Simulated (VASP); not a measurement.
OSZICAR of a VASP run on BaSn$_{2}$ (space group P-3m1):

### OSZICAR
```
       N       E                     dE             d eps       ncg     rms          rms(c)
DAV:   1     0.331297423512E+03    0.33130E+03   -0.16917E+04   789   0.182E+03
DAV:   2     0.251978183004E+02   -0.30610E+03   -0.30226E+03   810   0.462E+02
DAV:   3    -0.120821967507E+02   -0.37280E+02   -0.37152E+02  1164   0.163E+02
DAV:   4    -0.132715468440E+02   -0.11894E+01   -0.11886E+01  1044   0.303E+01
DAV:   5    -0.133166195784E+02   -0.45073E-01   -0.45071E-01  1187   0.467E+00    0.490E+00
DAV:   6    -0.131948874569E+02    0.12173E+00   -0.13668E-01   978   0.353E+00    0.279E+00
DAV:   7    -0.131528107276E+02    0.42077E-01   -0.16313E-01  1093   0.305E+00    0.376E-01
DAV:   8    -0.131518961874E+02    0.91454E-03   -0.17787E-02   944   0.103E+00    0.136E-01
DAV:   9    -0.131519389426E+02   -0.42755E-04   -0.11745E-03  1115   0.271E-01    0.531E-02
DAV:  10    -0.131519454702E+02   -0.65276E-05   -0.12739E-04  1112   0.870E-02    0.125E-02
DAV:  11    -0.131519450475E+02    0.42266E-06   -0.70996E-06   844   0.180E-02
   1 F= -.13151945E+02 E0= -.13151929E+02  d E =-.131519E+02
       N       E                     dE             d eps       ncg     rms          rms(c)
DAV:   1    -0.131554526140E+02   -0.35071E-02   -0.10803E-01   908   0.289E+00    0.293E-01
DAV:   2    -0.131533788168E+02    0.20738E-02   -0.62942E-03   964   0.119E+00    0.165E-01
DAV:   3    -0.131524689266E+02    0.90989E-03   -0.23375E-03  1141   0.665E-01    0.336E-02
DAV:   4    -0.131524660842E+02    0.28424E-05   -0.43704E-04   936   0.201E-01    0.131E-02
DAV:   5    -0.131524649261E+02    0.11581E-05   -0.16960E-05  1228   0.399E-02    0.608E-03
DAV:   6    -0.131524647775E+02    0.14863E-06   -0.22976E-06   696   0.152E-02
   2 F= -.13152465E+02 E0= -.13152439E+02  d E =-.519730E-03
       N       E                     dE             d eps       ncg     rms          rms(c)
DAV:   1    -0.131606608652E+02   -0.81959E-02   -0.28015E-01   922   0.465E+00    0.472E-01
DAV:   2    -0.131552694943E+02    0.53914E-02   -0.16277E-02   943   0.188E+00    0.265E-01
DAV:   3    -0.131529098862E+02    0.23596E-02   -0.60727E-03  1149   0.107E+00    0.541E-02
DAV:   4    -0.131529012792E+02    0.86070E-05   -0.11071E-03   943   0.321E-01    0.211E-02
DAV:   5    -0.131528981400E+02    0.31392E-05   -0.43611E-05  1200   0.646E-02    0.963E-03
DAV:   6    -0.131528978448E+02    0.29517E-06   -0.64093E-06   971   0.248E-02
   3 F= -.13152898E+02 E0= -.13152847E+02  d E =-.952797E-03
       N       E                     dE             d eps       ncg     rms          rms(c)
DAV:   1    -0.131536800511E+02   -0.78191E-03   -0.26948E-02   936   0.145E+00    0.146E-01
DAV:   2    -0.131531595907E+02    0.52046E-03   -0.15675E-03   943   0.598E-01    0.820E-02
DAV:   3    -0.131529334726E+02    0.22612E-03   -0.58857E-04  1148   0.331E-01    0.169E-02
DAV:   4    -0.131529324488E+02    0.10239E-05   -0.10725E-04   922   0.998E-02    0.662E-03
DAV:   5    -0.131529320546E+02    0.39420E-06   -0.34046E-06   862   0.202E-02
   4 F= -.13152932E+02 E0= -.13152869E+02  d E =-.987007E-03
       N       E                     dE             d eps       ncg     rms          rms(c)
DAV:   1    -0.131607866535E+02   -0.78542E-02   -0.22989E-01   943   0.579E+00    0.483E-01
DAV:   2    -0.131549350781E+02    0.58516E-02   -0.15161E-02   974   0.180E+00    0.238E-01
DAV:   3    -0.131530072589E+02    0.19278E-02   -0.57606E-03  1121   0.101E+00    0.491E-02
DAV:   4    -0.131529907251E+02    0.16534E-04   -0.67711E-04   983   0.250E-01    0.212E-02
DAV:   5    -0.131529824227E+02    0.83024E-05   -0.40231E-05  1220   0.655E-02    0.922E-03
DAV:   6    -0.131529819179E+02    0.50488E-06   -0.81459E-06   950   0.280E-02
   5 F= -.13152982E+02 E0= -.13152894E+02  d E =-.498633E-04
       N       E                     dE             d eps       ncg     rms          rms(c)
DAV:   1    -0.131545147026E+02   -0.15323E-02   -0.42791E-02   943   0.248E+00    0.209E-01
DAV:   2    -0.131534214549E+02    0.10932E-02   -0.28291E-03   966   0.780E-01    0.103E-01
DAV:   3    -0.131530628153E+02    0.35864E-03   -0.10567E-03  1121   0.433E-01    0.213E-02
DAV:   4    -0.131530594470E+02    0.33683E-05   -0.12165E-04   976   0.104E-01    0.909E-03
DAV:   5    -0.131530579532E+02    0.14939E-05   -0.73935E-06  1164   0.276E-02    0.381E-03
DAV:   6    -0.131530578775E+02    0.75677E-07   -0.13636E-06   482   0.122E-02
   6 F= -.13153058E+02 E0= -.13152981E+02  d E =-.125823E-03
```

### Question
Which electronic solver shows in the log?

### Answer
It is blocked Davidson (ALGO = Normal, or the opening steps of other solvers). The INCAR had ALGO = Normal.

### Question
Can the final energy be trusted as converged?

### Answer
The calculation finished and met its thresholds. It stopped with EDIFF = 1E-6, NELM = 100, NSW = 60 and EDIFFG = -0.02 after 6 ionic steps (LDA (Ceperley-Alder, Perdew-Zunger), plane waves, VASP's LDA PAW potentials (set 64)).

The structure comes from a computed database's BaSn2 entry (P-3m1); how it stands against other phases isn't given here. This run relaxes it. Symmetry was kept, so distortions that lower it aren't found. The start is the result of an earlier pass.
